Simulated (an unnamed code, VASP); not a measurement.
# Ta2Ti8N8O5 (amorphous Ta2O5 against TiN(100), 5.6 A): VASP beside the unnamed code, part 2 of 2

Aim: how closely do two programs agree when they are given the same cell, functional and k mesh? Of the first pair: The structure shown is the start of the unnamed-code relaxation below; VASP solves that cell, so the two are compared at the walk's first step.

VASP 6.6.1 and the unnamed code.

So far: Set-up; the unnamed code: relaxation, PBE.

**3. VASP: single point, PBE, start cell, pair 1**

Level of this step: PBE, no spin polarisation; plane waves and PAW (Ti_sv, N, Ta_pv, O) (VASP).

The same cell, functional, mesh and smearing now go to VASP, with its own data sets.

Lines of VASP's logs that name or quote its potential files are left out.

INCAR reads:

```
SYSTEM = Ta2Ti8N8O5
PREC = Accurate
ENCUT = 520
EDIFF = 1E-06
NELM = 120
ISMEAR = -1
SIGMA = 0.1
LREAL = Auto
ALGO = Normal
GGA = PE
NBANDS = 440
LASPH = .TRUE.
LORBIT = 11
LWAVE = .FALSE.
LCHARG = .FALSE.
ISIF = 2
GGA_COMPAT = .FALSE.
KPAR = 4
```

POSCAR reads:

```
Ta2Ti8N8O5
1.0
    8.5000000000      0.0000000000      0.0000000000
    0.0000000000      8.5000000000      0.0000000000
    0.0000000000      0.0000000000     14.2214400000
Ti N Ta O
32 32 8 20
Direct
    0.9986235294      0.9984000000      0.2061535259
    0.9914823529      0.2590235294      0.0693600648
    0.2407176471      0.0065411765      0.0606619302
    0.2488352941      0.2488941176      0.2069129427
    0.0129529412      0.0043764706      0.4990633860
    0.9993176471      0.2487647059      0.3565532042
    0.2520117647      0.9965764706      0.3519123239
    0.2548705882      0.2472117647      0.4938670064
    0.9994588235      0.5019529412      0.2107733113
    0.9897647059      0.7440117647      0.0631019081
    0.2436588235      0.4948117647      0.0621596688
    0.2484117647      0.7498235294      0.2023705054
    0.0122941176      0.4936823529      0.5025510778
    0.9999294118      0.7492470588      0.3584376828
    0.2520117647      0.4992235294      0.3548023266
    0.2569647059      0.7468235294      0.4937123104
    0.4975647059      0.9994000000      0.2039174655
    0.4965411765      0.2629176471      0.0608166262
    0.7498470588      0.0038352941      0.0665192836
    0.7464000000      0.2487764706      0.2101967171
    0.4948823529      0.9955294118      0.5081131025
    0.5021176471      0.2466117647      0.3548726430
    0.7495647059      0.9973176471      0.3590283403
    0.7518117647      0.2480470588      0.5013275730
    0.4964588235      0.5006000000      0.2077567391
    0.5024352941      0.7432588235      0.0609221007
    0.7466352941      0.5006235294      0.0718984857
    0.7480941176      0.7512235294      0.2089521174
    0.4965411765      0.4895529412      0.5078529319
    0.5015647059      0.7470470588      0.3537616444
[... 56 atom lines left out ...]
    0.7609529412      0.7263411765      0.6507287588
    0.2441529412      0.9860588235      0.9115884186
    0.9932352941      0.2373176471      0.9334919671
    0.2113882353      0.5089882353      0.9094789276
    0.0129058824      0.7784705882      0.9186481819
    0.9159882353      0.4370000000      0.7836196616
```

KPOINTS reads:

```
Automatic mesh
0
Gamma
2 2 1
0 0 0
```

Potentials, in the order of the species: Ti_sv, N, Ta_pv and O (PBE family, release 64).

Launch:

```
> mpirun -np 8 vasp_std
```

Numbers of over 12 decimals in the logs are rounded to 6 here.

The program printed:

```text
[banner, memory and clock lines left out]
running    8 mpi-ranks, on    1 nodes
[...]
|                                                                             |
|           W    W    AA    RRRRR   N    N  II  N    N   GGGG   !!!           |
|           W    W   A  A   R    R  NN   N  II  NN   N  G    G  !!!           |
|           W    W  A    A  R    R  N N  N  II  N N  N  G       !!!           |
|           W WW W  AAAAAA  RRRRR   N  N N  II  N  N N  G  GGG   !            |
|           WW  WW  A    A  R   R   N   NN  II  N   NN  G    G                |
|           W    W  A    A  R    R  N    N  II  N    N   GGGG   !!!           |
|                                                                             |
|     For optimal performance we recommend to set                             |
|       NCORE = 2 up to number-of-cores-per-socket                            |
|     NCORE specifies how many cores store one orbital (NPAR=cpu/NCORE).      |
|     This setting can greatly improve the performance of VASP for DFT.       |
|     The default, NCORE=1 might be grossly inefficient on modern             |
|     multi-core architectures or massively parallel machines. Do your        |
|     Unfortunately you need to use the default for GW and RPA                |
|     calculations (for HF NCORE is supported but not extensively tested      |
|     yet).                                                                   |
|                                                                             |

 LDA part: xc-table for (Slater+PW92), standard interpolation
 POSCAR, INCAR and KPOINTS ok, starting setup
[...]
entering main loop
       N       E                     dE             d eps       ncg     rms          rms(c)
DAV:   1     0.125641501276E+05    0.12564E+05   -0.36261E+05  3520   0.205E+03
DAV:   2     0.165295023536E+04   -0.10911E+05   -0.10558E+05  3520   0.660E+02
DAV:   3    -0.795779413723E+03   -0.24487E+04   -0.23427E+04  4496   0.263E+02
DAV:   4    -0.109486130464E+04   -0.29908E+03   -0.29614E+03  4968   0.923E+01
[...]
DAV:  24    -0.889851307635E+03   -0.40332E-05   -0.33610E-05  4928   0.180E-02    0.992E-03
DAV:  25    -0.889851309354E+03   -0.17189E-05   -0.10043E-05  4336   0.117E-02    0.704E-03
DAV:  26    -0.889851309846E+03   -0.49199E-06   -0.40772E-06  3056   0.782E-03
   1 F= -.88985131E+03 E0= -.88932241E+03  d E =-.105781E+01
```

Parts of OUTCAR (step 3):

```text
  Total      -13.5394055    -13.8186732     16.1878045     -3.6778573      8.3563237    -10.7857751
  in kB      -21.1119697    -21.5474313     25.2416132     -5.7348759     13.0299999    -16.8182390
  external PRESSURE =      -5.8059292 kB  Pullay stress =       0.0000000 kB

  FREE ENERGIE OF THE ION-ELECTRON SYSTEM (eV)
  ---------------------------------------------------
  free  energy   TOTEN  =      -889.8513098461 eV

  energy  without entropy=     -888.7935007990  energy(sigma->0) =     -889.32240532

[... 3 further parts left out ...]
[key lines of the parts left out:]
E-fermi :   8.0169
```

The run ends at a pressure of -0.58 GPa, with forces up to 0.96 eV/Å.

**4. Comparison**

Known differences besides the potentials themselves: the data sets hold 768 valence electrons in the unnamed code (on its default PAW (the set named soft_2) files) and 752 in VASP; the cutoff is 420 eV in the unnamed code and 520 eV in VASP (PREC = Accurate, projectors in real space). Total energies have different zeros and are not compared.

Forces on 10 of the 92 atoms, those with the largest forces and the largest differences (eV/Å; atoms numbered as in POSCAR):

```
atom         unnamed x, y, z            VASP x, y, z
 Ti5    0.412, 0.538, -0.135    0.415, 0.536, -0.155
 Ti6   -0.169, 0.066, -0.622   -0.171, 0.048, -0.626
Ti16    0.633, -0.023, 0.447    0.627, -0.017, 0.471
Ti20   -0.070, -0.105, 0.620   -0.073, -0.101, 0.628
Ta66  -0.766, -0.472, -0.269  -0.769, -0.511, -0.257
Ta68   0.441, -0.204, -0.564   0.470, -0.216, -0.561
Ta69     0.381, 0.056, 0.833     0.359, 0.042, 0.806
Ta70    0.013, 0.231, -0.270    0.173, 0.298, -0.222
 O86    0.131, 0.004, -0.044     0.240, 0.167, 0.048
 O92     0.183, 0.046, 0.224     0.041, 0.124, 0.172
```

The forces differ by 32 meV/Å r.m.s., which is 13.2 % of the r.m.s. force of 0.242 eV/Å (both taken over all components).

**5. The unnamed code: relaxation, PBE**

This run makes the geometry at which the two programs are then compared. The cell compared in this pair holds 1037.99 Å³, against 1027.50 Å³ for the pair before.

The structure compared here is the end of the unnamed-code relaxation.

This is the run of step 2 again, met here at its other cell.

**6. VASP: single point, PBE, cell relaxed in part, pair 2**

The same cell, functional, mesh and smearing now go to VASP, with its own data sets.

Changes to INCAR since step 3:

```diff
@@ -2,3 +2,3 @@
 PREC = Accurate
-ENCUT = 520
+ENCUT = 600
 EDIFF = 1E-06
```

POSCAR reads:

```
Ta2Ti8N8O5
1.0
    8.5000000000      0.0000000000      0.0000000000
    0.0000000000      8.5000000000      0.0000000000
    0.0000000000      0.0000000000     14.3666630000
Ti N Ta O
32 32 8 20
Direct
    0.9978400000      0.9987600000      0.2091400000
    0.9887700000      0.2590100000      0.0689100000
    0.2366400000      0.0137100000      0.0610300000
    0.2491800000      0.2481200000      0.2110500000
    0.0178400000      0.0083700000      0.4968800000
    0.9963500000      0.2486700000      0.3526300000
    0.2542100000      0.9941000000      0.3486800000
    0.2550100000      0.2455000000      0.4910200000
    0.9997500000      0.5006700000      0.2129600000
    0.9843100000      0.7425400000      0.0631000000
    0.2400700000      0.4917600000      0.0638200000
    0.2467900000      0.7498900000      0.2057600000
    0.0181900000      0.4881400000      0.5001700000
    0.9993600000      0.7482300000      0.3577700000
    0.2535100000      0.5002200000      0.3508700000
    0.2600600000      0.7461700000      0.4934200000
    0.4978400000      0.0000300000      0.2011000000
    0.4984400000      0.2656300000      0.0628800000
    0.7501500000      0.0052700000      0.0672000000
    0.7457000000      0.2467600000      0.2140700000
    0.4919200000      0.9974300000      0.5079400000
    0.5054600000      0.2453600000      0.3524000000
    0.7481600000      0.9959900000      0.3576300000
    0.7540400000      0.2472500000      0.5021600000
    0.4956900000      0.4985900000      0.2097400000
    0.5069200000      0.7374300000      0.0629100000
    0.7478800000      0.4987100000      0.0731700000
    0.7485300000      0.7522200000      0.2129500000
    0.4922500000      0.4875700000      0.5079800000
    0.5035200000      0.7466600000      0.3523700000
[... 56 atom lines left out ...]
    0.7665500000      0.7297400000      0.6515200000
    0.2241500000      0.9869900000      0.9127400000
    0.9899100000      0.2373100000      0.9305300000
    0.2067300000      0.5089500000      0.9108400000
    0.0039500000      0.7835100000      0.9210300000
    0.9215100000      0.4520500000      0.7834000000
```

KPOINTS is that of step 3.

Launch:

```
> mpirun -np 8 vasp_std
```

The program printed:

```text
[banner, memory and clock lines left out]
running    8 mpi-ranks, on    1 nodes
[...]
[... a notice as in an earlier step ...]

 LDA part: xc-table for (Slater+PW92), standard interpolation
 POSCAR, INCAR and KPOINTS ok, starting setup
[...]
entering main loop
       N       E                     dE             d eps       ncg     rms          rms(c)
DAV:   1     0.132533336270E+05    0.13253E+05   -0.39349E+05  3520   0.224E+03
DAV:   2     0.182302053923E+04   -0.11430E+05   -0.11075E+05  3520   0.703E+02
DAV:   3    -0.761466615969E+03   -0.25845E+04   -0.24688E+04  4448   0.277E+02
DAV:   4    -0.109287165604E+04   -0.33141E+03   -0.32787E+03  4992   0.984E+01
[...]
DAV:  24    -0.890644689537E+03   -0.60620E-05   -0.52620E-05  5024   0.236E-02    0.129E-02
DAV:  25    -0.890644690834E+03   -0.12970E-05   -0.17789E-05  4592   0.155E-02    0.790E-03
DAV:  26    -0.890644691426E+03   -0.59171E-06   -0.50564E-06  3248   0.792E-03
   1 F= -.89064469E+03 E0= -.89016449E+03  d E =-.960400E+00
```

Parts of OUTCAR (step 6):

```text
  FREE ENERGIE OF THE ION-ELECTRON SYSTEM (eV)
  ---------------------------------------------------
  free  energy   TOTEN  =      -890.6446914255 eV

  energy  without entropy=     -889.6842910120  energy(sigma->0) =     -890.16449122

[... 1 part as in an earlier step ...]

[... 1 further part left out ...]
[key lines of the parts left out:]
E-fermi :   7.9051
```

The run ends at a pressure of -1.20 GPa, with forces up to 0.25 eV/Å.

**7. Side by side**

What differs besides the data sets and the points named for the pairs above, as far as they apply: the data sets hold 768 valence electrons in the unnamed code (on its default PAW (the set named soft_2) files) and 752 in VASP; the cutoff is 420 eV in the unnamed code and 600 eV in VASP (PREC = Accurate, projectors in real space). Total energies have different zeros and are not compared.

Compared:

```
      quantity  unnamed  VASP  difference
pressure (GPa)   -1.60  -1.20       -0.41
```

Forces on 7 of the 92 atoms, those with the largest forces and the largest differences (eV/Å; atoms numbered as in POSCAR):

```
atom         unnamed x, y, z            VASP x, y, z
Ta67  -0.019, -0.032, -0.001  -0.084, -0.126, -0.040
Ta70   -0.012, 0.024, -0.019     0.142, 0.054, 0.048
Ta72    0.041, -0.021, 0.018    0.135, -0.040, 0.061
 O78  -0.028, -0.003, -0.012  -0.178, -0.035, -0.005
 O79    0.002, 0.000, -0.003   0.021, -0.054, -0.127
 O86     0.013, 0.026, 0.013     0.139, 0.193, 0.087
 O92    0.022, -0.013, 0.018   -0.134, 0.084, -0.047
```

The forces differ by 32 meV/Å r.m.s., where the r.m.s. force is 0.008 eV/Å in the unnamed code and 0.034 eV/Å in VASP: the atoms lie near their places of rest in the unnamed code, so a percentage would say little (all taken over all components).

**8. Outcome**

- r.m.s. force difference (single point, PBE, start cell, pair 1): 13 % of the r.m.s. force
- r.m.s. force difference (single point, PBE, cell relaxed in part, pair 2): 32 meV/Å

What this shows: The r.m.s. force difference is 13 % of the r.m.s. force (single point, PBE, start cell, pair 1), beyond the 3 % picked in this series as the mark of a large difference. The data sets hold unlike numbers of valence electrons (768 in the unnamed code and 752 in VASP), so part of the differences may come from the potentials. What causes the difference of the single point, PBE, start cell, pair 1 pair stays open here. What causes the difference of the single point, PBE, cell relaxed in part, pair 2 pair stays open here. How closely two codes agree says nothing of how well the functional describes the real material.

[Lines on the potential files, build, host, timing and source positions are cut from VASP's logs without a mark.]

[Logs are printed without paths, hosts, clocks, repeated set-up lines and the standing remarks that a program may print on its own settings, such as how far it seeks lower states.]

[Hosts, paths, dates, database ids (printed as entryN), source tags and the programs' standing remarks are cut or masked in the printed files.]

[VASP runs that did not converge can be left out without a line of their own.]
